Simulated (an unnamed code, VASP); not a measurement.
**Cross-check of GdMn between VASP and the unnamed code**

Wanted: the spread between two codes on one cell, functional and k mesh. The cell is invented: As first built, before any earlier steps moved the atoms: it takes the TbMg structure with all of its atoms replaced by other elements, volume scaled by an estimate. It may not be a known or stable phase. The cell comes out of the VASP series on this material, whose earlier steps may have relaxed, scaled or displaced it; both programs get it as it stands.

Main program and level: unnamed code; plane waves, with VASP 6.6.1 beside it; band structure at r2SCAN and single point at r2SCAN.

### Step 1. The starting structure

It takes space group Pm-3m (No. 221, cubic). The conventional cell has a = 3.628 Å, b = 3.628 Å, c = 3.628 Å, α = 90.00°, β = 90.00°, γ = 90.00°. Nearest to Gd lie 8 Mn at 3.14 Å. Mn has 8 Gd at 3.14 Å nearest. As first built, before any earlier steps moved the atoms: sites of the TbMg structure (space group 221) filled with other elements, volume scaled by an estimate. Farther neighbours are not listed.

### Step 2. VASP: band structure, r2SCAN

Levels along a path test the potential and the projectors away from the mesh points.

Lines of VASP's logs that name or quote its potential files are left out.

The input, INCAR:

```
SYSTEM = GdMn
PREC = Accurate
ENCUT = 450
EDIFF = 1E-06
NELM = 100
ISMEAR = 0
SIGMA = 0.05
LREAL = .FALSE.
ALGO = Normal
METAGGA = R2SCAN
LASPH = .TRUE.
NBANDS = 28
ISPIN = 2
MAGMOM = 6.711 4.01
LMAXMIX = 6
LORBIT = 11
LWAVE = .FALSE.
LCHARG = .FALSE.
```

The input, POSCAR:

```
GdMn
1.0
    3.6276730206      0.0000000000      0.0000000000
    0.0000000000      3.6276730206      0.0000000000
    0.0000000000      0.0000000000      3.6276730206
Gd Mn
1 1
Direct
    0.5000000000      0.5000000000      0.5000000000
    0.0000000000      0.0000000000      0.0000000000
```

The input, KPOINTS:

```
Automatic mesh
0
Gamma
5 5 5
0 0 0
```

The input, KPOINTS_OPT:

```
Line mode
16
Line-mode
Reciprocal
  0.00000000   0.00000000   0.00000000 GAMMA
  0.00000000   0.50000000   0.00000000 X

  0.00000000   0.50000000   0.00000000 X
  0.50000000   0.50000000   0.00000000 M

  0.50000000   0.50000000   0.00000000 M
  0.00000000   0.00000000   0.00000000 GAMMA

  0.00000000   0.00000000   0.00000000 GAMMA
  0.50000000   0.50000000   0.50000000 R

  0.50000000   0.50000000   0.50000000 R
  0.00000000   0.50000000   0.00000000 X

  0.50000000   0.50000000   0.00000000 M
  0.50000000   0.50000000   0.50000000 R
```

The projector-augmented-wave data sets are Gd and Mn_pv (PBE family, release 64).

Launch:

```
mpirun -np 1 vasp_std
```

Numbers of over 12 decimals in the logs are rounded to 6 here.

The log of the run:

```text
[banner, memory and clock lines left out]
running    1 mpi-ranks, on    1 nodes
 distrk:  each k-point on    1 cores,    1 groups
 distr:  one band on    1 cores,    1 groups

 POSCAR found type information on POSCAR GdMn
 POSCAR found :  2 types and       2 ions
|                                                                             |
|               ----> ADVICE to this user running VASP <----                  |
|                                                                             |
|     You enforced a specific xc type in the INCAR file but a different       |
|     [... a line on the potential file left out ...]
|     I HOPE YOU KNOW WHAT YOU ARE DOING!                                     |
|                                                                             |

 LDA part: xc-table for (None), standard interpolation
 POSCAR, INCAR and KPOINTS ok, starting setup
 FFT: planning ... GRIDC
 FFT: planning ... GRID_SOFT
 FFT: planning ... GRID
 WAVECAR not read
 entering main loop
       N       E                     dE             d eps       ncg     rms          rms(c)
DAV:   1     0.167868416801E+03    0.16787E+03   -0.12860E+04  1720   0.470E+03
DAV:   2    -0.344577554127E+02   -0.20233E+03   -0.18325E+03  1580   0.531E+02
DAV:   3    -0.592077286818E+02   -0.24750E+02   -0.23969E+02  1792   0.126E+02
DAV:   4    -0.623830205240E+02   -0.31753E+01   -0.31352E+01  2196   0.328E+01
DAV:   5    -0.626159100073E+02   -0.23289E+00   -0.23246E+00  1808   0.105E+01    0.789E+01
DAV:   6    -0.597427986849E+02    0.28731E+01   -0.59388E+01  1432   0.168E+02    0.928E+01
DAV:   7    -0.550057235062E+02    0.47371E+01   -0.31145E+01  1856   0.129E+02    0.553E+01
DAV:   8    -0.562460145443E+02   -0.12403E+01   -0.85302E+00  1564   0.563E+01    0.335E+01
DAV:   9    -0.557092844797E+02    0.53673E+00   -0.51877E+00  1736   0.844E+01    0.261E+01
DAV:  10    -0.557113898402E+02   -0.21054E-02   -0.64785E-01  1808   0.125E+01    0.104E+01
DAV:  11    -0.557157699074E+02   -0.43801E-02   -0.20243E-01  1772   0.385E+00    0.880E+00
DAV:  12    -0.556974861336E+02    0.18284E-01   -0.67922E-02  1552   0.248E+00    0.495E+00
DAV:  13    -0.557053291004E+02   -0.78430E-02   -0.11653E-02  1700   0.101E+00    0.331E+00
DAV:  14    -0.557054617318E+02   -0.13263E-03   -0.22209E-02  1764   0.205E+00    0.145E+00
DAV:  15    -0.557060183461E+02   -0.55661E-03   -0.49101E-03  1960   0.918E-01    0.122E+00
DAV:  16    -0.557061656044E+02   -0.14726E-03   -0.84978E-04  1976   0.205E-01    0.765E-01
DAV:  17    -0.557063485809E+02   -0.18298E-03   -0.26106E-04  1836   0.184E-01    0.302E-01
DAV:  18    -0.557064804912E+02   -0.13191E-03   -0.17020E-04  1840   0.169E-01    0.892E-02
DAV:  19    -0.557065008934E+02   -0.20402E-04   -0.50142E-05  1896   0.566E-02    0.683E-02
DAV:  20    -0.557065082349E+02   -0.73416E-05   -0.35116E-06  1288   0.211E-02    0.430E-02
DAV:  21    -0.557065337601E+02   -0.25525E-04   -0.18021E-05  1684   0.725E-02    0.484E-02
DAV:  22    -0.557065323491E+02    0.14110E-05   -0.15646E-06  1124   0.156E-02    0.136E-02
DAV:  23    -0.557065295447E+02    0.28044E-05   -0.37669E-07   712   0.128E-02    0.393E-03
DAV:  24    -0.557065293315E+02    0.21322E-06   -0.34804E-07   716   0.514E-03
   1 F= -.55706529E+02 E0= -.55705364E+02  d E =-.232998E-02  mag=    11.0800
 Start KPOINTS_OPT (optional k-point list driver)
k-point batch [1-10\96]
       N       E                     dE             ncg
DAV:   1    -0.202781646985E+04   -0.39633E+04     1684
DAV:   2    -0.401498364696E+04   -0.19872E+04     1444
DAV:   3    -0.427075279158E+04   -0.25577E+03     1624
DAV:   4    -0.431029098158E+04   -0.39538E+02     2080
DAV:   5    -0.431226850667E+04   -0.19775E+01     1656
DAV:   6    -0.431254301959E+04   -0.27451E+00     1788
DAV:   7    -0.431255477634E+04   -0.11757E-01     1792
DAV:   8    -0.431255572913E+04   -0.95278E-03     1744
DAV:   9    -0.431255579527E+04   -0.66140E-04     1452
DAV:  10    -0.431255580512E+04   -0.98514E-05     1176
DAV:  11    -0.431255580558E+04   -0.46135E-06      748
[...]
k-point batch [91-96\96]
       N       E                     dE             ncg
DAV:   1     0.314386496732E+04   -0.86416E+04     1004
DAV:   2     0.200376372485E+04   -0.11401E+04      892
DAV:   3     0.185561861416E+04   -0.14815E+03      936
DAV:   4     0.183332742429E+04   -0.22291E+02     1292
DAV:   5     0.183215244809E+04   -0.11750E+01     1016
DAV:   6     0.183195112265E+04   -0.20133E+00     1144
DAV:   7     0.183194222324E+04   -0.88994E-02     1008
DAV:   8     0.183194132835E+04   -0.89489E-03     1144
DAV:   9     0.183194128929E+04   -0.39062E-04      968
DAV:  10     0.183194128440E+04   -0.48877E-05      808
DAV:  11     0.183194128413E+04   -0.27640E-06      624
```

From OUTCAR (step 2):

```text
ion  position               nearest neighbor table
   1  0.500  0.500  0.500-   2 3.14   2 3.14   2 3.14   2 3.14   2 3.14   2 3.14   2 3.14   2 3.14

  LATTYP: Found a simple cubic cell.
 ALAT       =     3.6276730206

 Subroutine GETGRP returns: Found 48 space group operations
 (whereof 48 operations were pure point group operations)

The static configuration has the point symmetry O_h .

 Found     10 irreducible k-points:

   k-points           NKPTS =     10   k-points in BZ     NKDIM =     10   number of bands    NBANDS=     28

   dimension x,y,z NGX =    28 NGY =   28 NGZ =   28
   dimension x,y,z NGXF=    56 NGYF=   56 NGZF=   56

   ENCUT  =  450.0 eV  33.07 Ry    5.75 a.u.   6.27  6.27  6.27*2*pi/ulx,y,z

   NELECT =      31.0000    total number of electrons

 k-points in reciprocal lattice and weights: Automatic mesh
   0.00000000  0.00000000  0.00000000       0.008
   0.20000000  0.00000000  0.00000000       0.048
   0.40000000  0.00000000  0.00000000       0.048
   0.20000000  0.20000000  0.00000000       0.096
   0.40000000  0.20000000  0.00000000       0.192
   0.40000000  0.40000000  0.00000000       0.096
   0.20000000  0.20000000  0.20000000       0.064
   0.40000000  0.20000000  0.20000000       0.192
   0.40000000  0.40000000  0.20000000       0.192
   0.40000000  0.40000000  0.40000000       0.064

 average (electrostatic) potential at core
       1 -48.2848       2 -75.8453

 E-fermi :   4.3629

 spin component 1
 k-point     1 :       0.0000    0.0000    0.0000
  band No.  band energies     occupation
    ...
     16       0.4974      1.00000
     17       0.4974      1.00000
     18       1.1565      1.00000
     19       1.1565      1.00000
     20       1.1565      1.00000
     21       5.2414      0.00000
     22       5.2414      0.00000
     23       9.0400      0.00000
     24       9.0400      0.00000
     25       9.0400      0.00000
    ...

 k-point     2 :       0.2000    0.0000    0.0000
  band No.  band energies     occupation
    ...
     16       0.6621      1.00000
     17       0.7048      1.00000
     18       1.1453      1.00000
     19       1.1453      1.00000
     20       1.2137      1.00000
     21       5.0126      0.00000
     22       5.1409      0.00000
     23       7.3338      0.00000
     24       7.3338      0.00000
     25       8.9932      0.00000
    ...

 k-point     3 :       0.4000    0.0000    0.0000
  band No.  band energies     occupation
    ...
     17       1.0728      1.00000
     18       1.1345      1.00000
     19       1.1345      1.00000
     20       1.3060      1.00000
     21       3.2045      1.00000
     22       4.9486      0.00000
     23       6.0824      0.00000
     24       6.0824      0.00000
     25       8.9152      0.00000
     26      10.0294      0.00000
    ...

 k-point     4 :       0.2000    0.2000    0.0000
  band No.  band energies     occupation
    ...
     16       0.7489      1.00000
     17       0.8981      1.00000
     18       1.0445      1.00000
     19       1.1454      1.00000
     20       1.2447      1.00000
     21       4.9193      0.00000
     22       5.2193      0.00000
     23       6.1971      0.00000
     24       7.1226      0.00000
     25       8.4946      0.00000
    ...

 k-point     5 :       0.4000    0.2000    0.0000
  band No.  band energies     occupation
    ...
     17       1.0074      1.00000
     18       1.1332      1.00000
     19       1.1572      1.00000
     20       1.6422      1.00000
     21       3.3154      1.00000
     22       5.3631      0.00000
     23       5.8873      0.00000
     24       6.5788      0.00000
     25       8.4130      0.00000
     26      10.2073      0.00000
    ...

 k-point     6 :       0.4000    0.4000    0.0000
  band No.  band energies     occupation
    ...
     17       0.8361      1.00000
     18       0.9055      1.00000
     19       1.5870      1.00000
     20       2.2187      1.00000
     21       4.1627      1.00000
     22       5.0746      0.00000
     23       6.1044      0.00000
     24       7.4552      0.00000
     25       7.8712      0.00000
     26      10.2776      0.00000
    ...

  Total        0.0192807      0.0192807      0.0192807     -0.0000000     -0.0000000     -0.0000000
  in kB        0.6470651      0.6470651      0.6470651     -0.0000000     -0.0000000     -0.0000000
  external PRESSURE =       0.6470651 kB  Pullay stress =       0.0000000 kB

  energy-cutoff  :      450.00
  volume of cell :       47.74
      direct lattice vectors                 reciprocal lattice vectors
     3.627673021  0.000000000  0.000000000     0.275658802  0.000000000  0.000000000
     0.000000000  3.627673021  0.000000000     0.000000000  0.275658802  0.000000000
     0.000000000  0.000000000  3.627673021     0.000000000  0.000000000  0.275658802

 POSITION                                       TOTAL-FORCE (eV/Angst)
 -----------------------------------------------------------------------------------
      1.81384      1.81384      1.81384         0.000000      0.000000      0.000000
      0.00000      0.00000      0.00000         0.000000      0.000000      0.000000
 -----------------------------------------------------------------------------------
    total drift:                                0.000000      0.000000      0.000000

  FREE ENERGIE OF THE ION-ELECTRON SYSTEM (eV)
  ---------------------------------------------------
  free  energy   TOTEN  =       -55.7065293315 eV

  energy  without entropy=      -55.7041993521  energy(sigma->0) =      -55.70536434

 total charge
# of ion       s       p       d       f       tot
--------------------------------------------------
    1        2.068   5.616   0.550   6.971  15.205
    2        0.397   6.199   4.840   0.000  11.436
--------------------------------------------------
tot          2.465  11.815   5.390   6.971  26.641

 magnetization (x)
# of ion       s       p       d       f       tot
--------------------------------------------------
    1       -0.009  -0.118  -0.019   6.857   6.711
    2        0.057   0.035   3.918   0.000   4.010
--------------------------------------------------
tot          0.047  -0.083   3.899   6.857  10.721

[... 6 further parts left out ...]
```

Without U or exact exchange the f electrons of Gd come out too delocalised, which can shrink the cell and pin f bands at the Fermi level. SCAN-type functionals tend to overstate the moments of itinerant magnets.

(Part 1 of 2 ends here.)

[Lines on the potential files, build, host, timing and source positions are cut from VASP's logs without a mark.]

[Logs are printed without paths, hosts, clocks, repeated set-up lines and the standing remarks that a program may print on its own settings, such as how far it seeks lower states.]

[Hosts, paths, dates, database ids (printed as entryN), source tags and the programs' standing remarks are cut or masked in the printed files.]
